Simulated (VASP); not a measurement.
A convergence study with VASP on CoH (space group I4mm): a few settings are varied, all else stays as given below, so the limit is that of these other settings. The cell's lengths are 1 % over those of the tabulated start and one atom is moved, so it is off equilibrium.

```yaml
crystal:
  lattice:
    - [0.00000, 1.86139, 1.86139]
    - [1.86139, 0.00000, 1.86139]
    - [1.86139, 1.86139, 0.00000]
  atoms:
    - { symbol: Co, position: [0.00000, 0.00000, 0.00000] }
    - { symbol: H, position: [0.48372, 0.51628, 0.51628] }
```

All values below come from PBEsol GGA, VASP's PBE PAW potentials (set 64) (plane waves; VASP). The last row used: ADDGRID = .TRUE., 500 eV cut-off, 19×19×19 Γ-centred mesh, first-order Methfessel-Paxton smearing of 0.10 eV, potentials Co H.

```csv
setting,E (eV/atom),pressure (GPa),largest force (eV/Å),moment (μB),plane waves
"ADDGRID = unset, ENCUT = 200, PREC = Low",___,___,___,1.154,92
"ADDGRID = unset, ENCUT = 200, PREC = Normal",-5.3525,-108.33,0.140,1.154,92
"ADDGRID = .TRUE., ENCUT = 200, PREC = Normal",-5.3525,-108.34,0.140,1.154,92
"ADDGRID = unset, ENCUT = 200, PREC = Accurate",-5.3519,-108.54,0.140,1.155,92
"ADDGRID = .TRUE., ENCUT = 200, PREC = Accurate",-5.3519,-108.55,0.140,1.155,92
"ADDGRID = unset, ENCUT = 300, PREC = Low",-5.5641,-13.71,0.102,1.216,169
"ADDGRID = unset, ENCUT = 300, PREC = Normal",-5.5641,___,0.102,1.216,169
"ADDGRID = .TRUE., ENCUT = 300, PREC = Normal",-5.5642,-13.78,0.102,1.216,169
"ADDGRID = unset, ENCUT = 300, PREC = Accurate",-5.5642,-13.76,0.102,1.216,169
"ADDGRID = .TRUE., ENCUT = 300, PREC = Accurate",-5.5642,-13.76,0.102,1.216,169
"ADDGRID = unset, ENCUT = 400, PREC = Low",-5.5620,-13.02,0.098,1.216,259
"ADDGRID = unset, ENCUT = 400, PREC = Normal",-5.5620,-13.08,0.097,1.216,259
"ADDGRID = .TRUE., ENCUT = 400, PREC = Normal",-5.5620,-13.08,0.097,1.216,259
"ADDGRID = unset, ENCUT = 400, PREC = Accurate",-5.5620,-13.08,0.097,1.216,259
"ADDGRID = .TRUE., ENCUT = 400, PREC = Accurate",-5.5620,-13.08,0.097,1.216,259
"ADDGRID = unset, ENCUT = 500, PREC = Low",-5.5626,-12.14,0.099,1.215,335
"ADDGRID = unset, ENCUT = 500, PREC = Normal",-5.5626,-12.21,0.098,1.215,335
"ADDGRID = .TRUE., ENCUT = 500, PREC = Normal",-5.5626,-12.21,0.098,1.215,335
"ADDGRID = unset, ENCUT = 500, PREC = Accurate",-5.5626,-12.21,0.098,1.215,335
"ADDGRID = .TRUE., ENCUT = 500, PREC = Accurate",-5.5626,-12.21,0.098,1.215,335
```

Problem. Some entries are withheld; supply them.

Solution. 
- ADDGRID = unset, ENCUT = 300, PREC = Normal, pressure (GPa): -13.77
- ADDGRID = unset, ENCUT = 200, PREC = Low, E (eV/atom): -5.3527
- ADDGRID = unset, ENCUT = 200, PREC = Low, pressure (GPa): -108.30
- ADDGRID = unset, ENCUT = 200, PREC = Low, largest force (eV/Å): 0.141

Left out are rungs that failed or repeat a setting and relaxations that didn't move; long series are thinned to 24 rows.

The structure comes from a computed database's CoH entry (space group no. 225); how it stands against other phases isn't given here. The cell was not relaxed at this level, it is distorted from the ideal structure. The spin order is the one that the start imposed; others were not tried in this run.
